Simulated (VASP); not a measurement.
OSZICAR of a VASP run on Pt:

### OSZICAR
```
       N       E                     dE             d eps       ncg     rms          rms(c)
DAV:   1     0.505996023382E+03    0.50600E+03   -0.39364E+04 11648   0.130E+03
DAV:   2    -0.384933564037E+02   -0.54449E+03   -0.51881E+03 12734   0.313E+02
DAV:   3    -0.576690677432E+02   -0.19176E+02   -0.18167E+02 12806   0.552E+01
DAV:   4    -0.579754458919E+02   -0.30638E+00   -0.30488E+00 12526   0.685E+00
DAV:   5    -0.579817138858E+02   -0.62680E-02   -0.62666E-02 12668   0.887E-01    0.391E+01
DAV:   6    -0.550203093983E+02    0.29614E+01   -0.65344E+00 11826   0.127E+01    0.208E+01
DAV:   7    -0.669195301505E+02   -0.11899E+02   -0.36084E+01 14306   0.430E+01    0.310E+01
DAV:   8    -0.554778261601E+02    0.11442E+02   -0.18312E+01 14502   0.297E+01    0.122E+01
DAV:   9    -0.547755588439E+02    0.70227E+00   -0.55589E+00 12470   0.127E+01    0.615E+00
DAV:  10    -0.557223054594E+02   -0.94675E+00   -0.43418E+00 12808   0.970E+00    0.128E+01
DAV:  11    -0.546628836572E+02    0.10594E+01   -0.31351E+00 12926   0.829E+00    0.315E+00
DAV:  12    -0.546081174719E+02    0.54766E-01   -0.17583E-01 12362   0.256E+00    0.170E+00
DAV:  13    -0.546092567792E+02   -0.11393E-02   -0.15401E-02 12616   0.589E-01    0.983E-01
DAV:  14    -0.546082854930E+02    0.97129E-03   -0.16470E-03 12436   0.219E-01    0.689E-01
DAV:  15    -0.546079964345E+02    0.28906E-03   -0.18760E-03 12614   0.238E-01    0.473E-01
DAV:  16    -0.546077151010E+02    0.28133E-03   -0.78910E-04 12244   0.175E-01    0.289E-01
DAV:  17    -0.546074573764E+02    0.25772E-03   -0.48860E-04 12218   0.130E-01    0.116E-01
DAV:  18    -0.546074474561E+02    0.99203E-05   -0.27942E-05  8074   0.269E-02
   1 F= -.54607447E+02 E0= -.54606054E+02  d E =-.546074E+02
       N       E                     dE             d eps       ncg     rms          rms(c)
DAV:   1    -0.546109467610E+02   -0.34894E-02   -0.20778E+00 11448   0.501E+00    0.359E-01
DAV:   2    -0.546135592760E+02   -0.26125E-02   -0.23633E-02 11984   0.771E-01    0.452E-01
DAV:   3    -0.546130067699E+02    0.55251E-03   -0.17414E-03 12508   0.251E-01    0.205E-01
DAV:   4    -0.546150858449E+02   -0.20791E-02   -0.87167E-03 12598   0.430E-01    0.677E-01
DAV:   5    -0.546134227189E+02    0.16631E-02   -0.15289E-02 14414   0.579E-01    0.394E-01
DAV:   6    -0.546128441464E+02    0.57857E-03   -0.23745E-03 13262   0.254E-01    0.125E-01
DAV:   7    -0.546127689085E+02    0.75238E-04   -0.36142E-04 12348   0.111E-01    0.396E-02
DAV:   8    -0.546127580237E+02    0.10885E-04   -0.40119E-05  7146   0.346E-02    0.342E-02
DAV:   9    -0.546127531399E+02    0.48838E-05   -0.18926E-05  6182   0.233E-02
   2 F= -.54612753E+02 E0= -.54611373E+02  d E =-.530568E-02
       N       E                     dE             d eps       ncg     rms          rms(c)
DAV:   1    -0.546130221970E+02   -0.26417E-03   -0.77043E-01 11448   0.305E+00    0.209E-01
DAV:   2    -0.546149509544E+02   -0.19288E-02   -0.11905E-02 12276   0.537E-01    0.540E-01
DAV:   3    -0.546141745827E+02    0.77637E-03   -0.12107E-03 12358   0.170E-01    0.328E-01
DAV:   4    -0.546146124122E+02   -0.43783E-03   -0.22127E-03 12748   0.271E-01    0.409E-01
DAV:   5    -0.546137987761E+02    0.81364E-03   -0.46026E-03 13398   0.346E-01    0.161E-01
DAV:   6    -0.546137582250E+02    0.40551E-04   -0.67746E-04 12272   0.141E-01    0.934E-02
DAV:   7    -0.546137214628E+02    0.36762E-04   -0.15656E-04 11748   0.762E-02    0.582E-02
DAV:   8    -0.546137035472E+02    0.17916E-04   -0.65200E-05  7624   0.359E-02    0.160E-02
DAV:   9    -0.546137022433E+02    0.13039E-05   -0.11988E-05  5994   0.174E-02
   3 F= -.54613702E+02 E0= -.54612312E+02  d E =-.625479E-02
       N       E                     dE             d eps       ncg     rms          rms(c)
DAV:   1    -0.546144264193E+02   -0.72287E-03   -0.60749E-01 11448   0.273E+00    0.160E-01
DAV:   2    -0.546185645546E+02   -0.41381E-02   -0.18054E-02 12430   0.652E-01    0.892E-01
DAV:   3    -0.546160842122E+02    0.24803E-02   -0.30640E-03 12478   0.271E-01    0.493E-01
DAV:   4    -0.546152450770E+02    0.83914E-03   -0.25766E-03 12832   0.257E-01    0.230E-01
DAV:   5    -0.546150115498E+02    0.23353E-03   -0.16048E-03 12500   0.231E-01    0.124E-01
DAV:   6    -0.546149810383E+02    0.30512E-04   -0.34730E-04 12050   0.961E-02    0.761E-02
DAV:   7    -0.546149692395E+02    0.11799E-04   -0.78207E-05  9600   0.523E-02    0.614E-02
DAV:   8    -0.546149533069E+02    0.15933E-04   -0.48978E-05  7146   0.344E-02    0.199E-02
DAV:   9    -0.546149528555E+02    0.45143E-06   -0.10083E-05  5964   0.150E-02
   4 F= -.54614953E+02 E0= -.54613585E+02  d E =-.125061E-02
       N       E                     dE             d eps       ncg     rms          rms(c)
DAV:   1    -0.546150533538E+02   -0.10005E-03   -0.83892E-02 11448   0.101E+00    0.659E-02
DAV:   2    -0.546152412257E+02   -0.18787E-03   -0.12069E-03 12108   0.172E-01    0.170E-01
DAV:   3    -0.546152814806E+02   -0.40255E-04   -0.40461E-05  9212   0.290E-02    0.187E-01
DAV:   4    -0.546152450999E+02    0.36381E-04   -0.43834E-05  6962   0.342E-02    0.165E-01
DAV:   5    -0.546152030583E+02    0.42042E-04   -0.33297E-05  6744   0.330E-02    0.142E-01
DAV:   6    -0.546152033795E+02   -0.32123E-06   -0.20639E-06  5766   0.701E-03
   5 F= -.54615203E+02 E0= -.54613854E+02  d E =-.150114E-02
       N       E                     dE             d eps       ncg     rms          rms(c)
DAV:   1    -0.546148901197E+02    0.31294E-03   -0.33548E-01 11448   0.203E+00    0.237E-01
DAV:   2    -0.546258754268E+02   -0.10985E-01   -0.42089E-02 13420   0.968E-01    0.141E+00
DAV:   3    -0.546177532779E+02    0.81221E-02   -0.77515E-02 15034   0.130E+00    0.772E-01
DAV:   4    -0.546164938295E+02    0.12594E-02   -0.31118E-03 12252   0.296E-01    0.533E-01
DAV:   5    -0.546152506924E+02    0.12431E-02   -0.33108E-03 12852   0.306E-01    0.201E-01
DAV:   6    -0.546150769784E+02    0.17371E-03   -0.64250E-04 12606   0.141E-01    0.401E-02
DAV:   7    -0.546150728383E+02    0.41401E-05   -0.43189E-05  8120   0.377E-02
   6 F= -.54615073E+02 E0= -.54613715E+02  d E =-.137059E-02
       N       E                     dE             d eps       ncg     rms          rms(c)
DAV:   1    -0.546150846155E+02   -0.76371E-05   -0.12262E-01 11448   0.123E+00    0.688E-02
DAV:   2    -0.546166082759E+02   -0.15237E-02   -0.61167E-03 12820   0.374E-01    0.552E-01
DAV:   3    -0.546153343055E+02    0.12740E-02   -0.24258E-03 12712   0.237E-01    0.178E-01
DAV:   4    -0.546152935371E+02    0.40768E-04   -0.36597E-04 12252   0.112E-01    0.151E-01
DAV:   5    -0.546151851389E+02    0.10840E-03   -0.39219E-04 11620   0.106E-01    0.506E-02
DAV:   6    -0.546151783199E+02    0.68190E-05   -0.74534E-05  8802   0.481E-02
   7 F= -.54615178E+02 E0= -.54613821E+02  d E =-.147608E-02
       N       E                     dE             d eps       ncg     rms          rms(c)
DAV:   1    -0.546155077504E+02   -0.32261E-03   -0.38728E-01 11448   0.218E+00    0.861E-02
DAV:   2    -0.546227418758E+02   -0.72341E-02   -0.27329E-02 13360   0.792E-01    0.120E+00
DAV:   3    -0.546167605043E+02    0.59814E-02   -0.99891E-03 12772   0.480E-01    0.447E-01
DAV:   4    -0.546159432992E+02    0.81721E-03   -0.17971E-03 12916   0.208E-01    0.166E-01
DAV:   5    -0.546158589698E+02    0.84329E-04   -0.45286E-04 12254   0.122E-01    0.118E-01
DAV:   6    -0.546158203923E+02    0.38578E-04   -0.14132E-04 12144   0.566E-02    0.615E-02
DAV:   7    -0.546158125526E+02    0.78397E-05   -0.56545E-05  8324   0.437E-02
   8 F= -.54615813E+02 E0= -.54614469E+02  d E =-.634233E-03
       N       E                     dE             d eps       ncg     rms          rms(c)
DAV:   1    -0.546154115602E+02    0.40883E-03   -0.96399E-01 11448   0.344E+00    0.160E-01
DAV:   2    -0.546256400189E+02   -0.10228E-01   -0.41407E-02 12806   0.980E-01    0.143E+00
DAV:   3    -0.546192355858E+02    0.64044E-02   -0.73973E-03 12470   0.421E-01    0.805E-01
DAV:   4    -0.546166912823E+02    0.25443E-02   -0.55990E-03 13610   0.369E-01    0.318E-01
DAV:   5    -0.546163198401E+02    0.37144E-03   -0.13578E-03 12376   0.207E-01    0.193E-01
DAV:   6    -0.546162487102E+02    0.71130E-04   -0.32265E-04 12086   0.768E-02    0.110E-01
DAV:   7    -0.546162242348E+02    0.24475E-04   -0.16429E-04 10714   0.693E-02    0.667E-02
DAV:   8    -0.546162072708E+02    0.16964E-04   -0.52214E-05  7678   0.437E-02    0.358E-02
DAV:   9    -0.546162060958E+02    0.11751E-05   -0.11522E-05  6012   0.171E-02
   9 F= -.54616206E+02 E0= -.54614873E+02  d E =-.102778E-02
       N       E                     dE             d eps       ncg     rms          rms(c)
DAV:   1    -0.546158930978E+02    0.31417E-03   -0.34198E-01 11448   0.205E+00    0.110E-01
DAV:   2    -0.546167180099E+02   -0.82491E-03   -0.52541E-03 12226   0.352E-01    0.349E-01
DAV:   3    -0.546167590059E+02   -0.40996E-04   -0.14484E-04 12388   0.551E-02    0.347E-01
DAV:   4    -0.546162824834E+02    0.47652E-03   -0.13552E-03 11258   0.171E-01    0.117E-01
DAV:   5    -0.546162954937E+02   -0.13010E-04   -0.31862E-04 12330   0.101E-01    0.145E-01
DAV:   6    -0.546162516853E+02    0.43808E-04   -0.28887E-04 12172   0.974E-02    0.147E-01
DAV:   7    -0.546162436067E+02    0.80786E-05   -0.31340E-04 12426   0.834E-02    0.113E-01
DAV:   8    -0.546162297590E+02    0.13848E-04   -0.60085E-05  7930   0.484E-02    0.109E-01
DAV:   9    -0.546162253147E+02    0.44443E-05   -0.16250E-05  5958   0.184E-02
  10 F= -.54616225E+02 E0= -.54614885E+02  d E =-.192189E-04
```

### Question
Which electronic solver shows in the log?

### Answer
It is blocked Davidson (ALGO = Normal, or the opening steps of other solvers). The INCAR had ALGO = Normal.

### Question
Can the final energy be trusted as converged?

### Answer
Only in part: the electronic and ionic loops converged, but there were too few bands, so the energy should be checked with more. The run stopped with EDIFF = 1E-5, NELM = 100, NSW = 40 and EDIFFG = -0.03 after 10 ionic steps (PBE GGA, plane waves, VASP's PBE PAW potentials (set 64)).

The cell is a supercell of nine (111) planes of fcc Pt, slid along <112> so that it holds a stacking fault, with its shape and volume held fixed. VASP warned that the highest band is occupied at some k-points, so more bands are needed.
